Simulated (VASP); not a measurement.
VASP runs on Nb2O5 (space group C2/m) share one base input (PBEsol GGA, plane waves, VASP's PBE PAW potentials (set 64)) and change the settings named in each case.

**KPOINTS**
```
Automatic mesh
0
Gamma
5 5 4
0 0 0
```

**POSCAR**
```
Nb2O5
6.5362640
  1.0000000000  -0.2966613650   0.0000000000
  1.0000000000   0.2966613650   0.0000000000
 -0.0090476762   0.0000000000   0.6178269421
Nb O
2 5
Cartesian
  1.6985281087  -0.0000000000   0.5757776404
  0.2924242152   0.0000000000   0.0420493017
  1.6975375771  -0.0000000000   0.2992568360
  0.2934147467  -0.0000000000   0.3185701062
  0.0000000000   0.0000000000   0.0000000000
  1.3701508711  -0.0000000000   0.0033548003
  0.6208014527  -0.0000000000   0.6144721418
```

### INCAR
```
ALGO = Normal
EDIFF = 1E-6
ENCUT = 400
GGA = PS
ISIF = 2
ISMEAR = -1
LASPH = .TRUE.
LCHARG = .FALSE.
LMAXMIX = 4
LREAL = .FALSE.
LWAVE = .FALSE.
NELM = 100
PREC = Accurate
SIGMA = 0.05
SYSTEM = Nb2O5
```

POTCAR, in this order: Nb_sv O (PBE.64 set). Program: vasp_std.

```csv
change,E (eV/atom),P (GPa),largest force (eV/Å),gap on the mesh (eV)
base run,-9.5438,-14.67,0.839,2.14
"GGA removed, POTCAR Nb_sv O (LDA.64 set)",-9.9653,-17.92,0.819,2.09
"GGA_COMPAT = .FALSE., LNONCOLLINEAR = .TRUE., LSORBIT = .TRUE., MAGMOM = 0.0 0.0 0.0 0.0 0.0 0.0 0.0 0.0 0.0 0.0 0.0 0.0 0.0 0.0 0.0 0.0 0.0 0.0 0.0 0.0 0.0, program vasp_ncl",-9.5665,-14.67,0.842,2.13
KPOINTS 2×2×2 Γ-centred mesh,-9.5112,-14.68,1.420,2.06
"LDAU = .TRUE., LDAUJ = 0 0, LDAUL = 2 -1, LDAUTYPE = 2, LDAUU = 7.0 0",-8.0608,-7.35,1.506,2.91
```
 Energies of different potentials or functionals have different zeros.

The structure comes from a computed database's Nb2O5 entry; how it stands against other phases isn't given here. The cell was not relaxed at this level.
